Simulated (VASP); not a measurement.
All values below come from PBE GGA with D3 dispersion (Becke-Johnson damping), VASP's PBE PAW potentials (set 64) (plane waves; VASP 6.6.1).

The input files of a VASP run:

**INCAR**
```
SYSTEM = WS2 on Ni
PREC = Normal
ENCUT = 350
EDIFF = 1E-6
NELM = 100
ALGO = Normal
LREAL = Auto
LASPH = .TRUE.
ISMEAR = 1
SIGMA = 0.1
GGA = PE
IVDW = 12
LMAXMIX = 6
ISPIN = 2
MAGMOM = 0.7 0.7 0.7 0.7 0.7 0.7 0.7 0.7 0.7 0.7 0.7 0.7 0.7 0.7 0.7 0.7 0.7 0.7 0.7 0.7 0.7 0.7 0.7 0.7 0.7 0.7 0.7 0.7 0.0 0.0 0.0 0.0 0.0 0.0 0.0 0.0 0.0 0.0 0.0 0.0
LORBIT = 11
LWAVE = .FALSE.
LCHARG = .FALSE.
NELMIN = 4
LDIPOL = .TRUE.
IDIPOL = 3
DIPOL = 0.5 0.5 0.5
SYMPREC = 1E-4
LVHAR = .TRUE.
```

POSCAR:
```
WS2 on Ni
1
    6.3000000000     0.0000000000     0.0000000000
   -3.1500000000     5.4559600000     0.0000000000
    0.0000000000     0.0000000000    27.1507390000
Ni W S
28 4 8
Direct
  0.0000000000   0.0000000000   0.2768161947
  0.2385863159   0.0472302902   0.3525795653
  0.1929060996   0.2387552654   0.4282495753
  0.0000000000   0.0000000000   0.5012544447
  0.1429009776   0.4285306996   0.2762696459
  0.3820395598   0.4760414686   0.3521343776
  0.3333330000   0.6666670000   0.4267873804
  0.1442702110   0.4293728447   0.5025556492
  0.2856297221   0.8570990224   0.2762696459
  0.5239585314   0.9059980911   0.3521343776
  0.4770078952   0.0962128575   0.4304101271
  0.2851026337   0.8557297890   0.5025556492
  0.4286617399   0.2855040871   0.2764676174
  0.6666670000   0.3333330000   0.3531906144
  0.6192049623   0.5229921048   0.4304101271
  0.4273329704   0.2842422599   0.5080662712
  0.5714693004   0.7143702779   0.2762696459
  0.8086439743   0.7614136841   0.3525795653
  0.7612447346   0.9541508343   0.4282495753
  0.5706271553   0.7148973663   0.5025556492
  0.7144959129   0.1431576528   0.2764676174
  0.9527697098   0.1913560257   0.3525795653
  0.9037871425   0.3807950377   0.4304101271
  0.7157577401   0.1430907104   0.5080662712
  0.8568423472   0.5713382601   0.2764676174
  0.0940019089   0.6179604402   0.3521343776
  0.0458491657   0.8070939004   0.4282495753
  0.8569092896   0.5726670296   0.5080662712
  0.5015134911   0.5011208083   0.6608694487
  0.4988791917   0.0003926827   0.6608694487
  0.9996073173   0.4984865089   0.6608694487
  0.0000000000   0.0000000000   0.6601251362
  0.3333330000   0.6666670000   0.7191056240
  0.3333330000   0.6666670000   0.6031534600
  0.3322058542   0.1672853537   0.7187631407
  0.3344172289   0.1686588842   0.6023422968
  0.8350784995   0.6677941458   0.7187631407
  0.8342406553   0.6655827711   0.6023422968
  0.8327146463   0.1649215005   0.7187631407
  0.8313411158   0.1657593447   0.6023422968
```

KPOINTS:
```
Automatic mesh
0
Gamma
5 5 1
0 0 0
```

POTCAR, in this order: Ni W S (PBE.64 set). Program: vasp_std. Read from the step before: WAVECAR.

**Question.** What will the output report for the number of irreducible k-points (NKPTS), largest plane-wave count, number of space-group operations, FFT grid (NGX, NGY, NGZ)?

**Answer.** 
```
Item                                           Result
--------------------------------------  -------------
number of irreducible k-points (NKPTS)              5
largest plane-wave count                        13967
number of space-group operations                    3
FFT grid (NGX, NGY, NGZ)                30 × 30 × 126
```

The cell is a stack of two materials on one in-plane lattice.
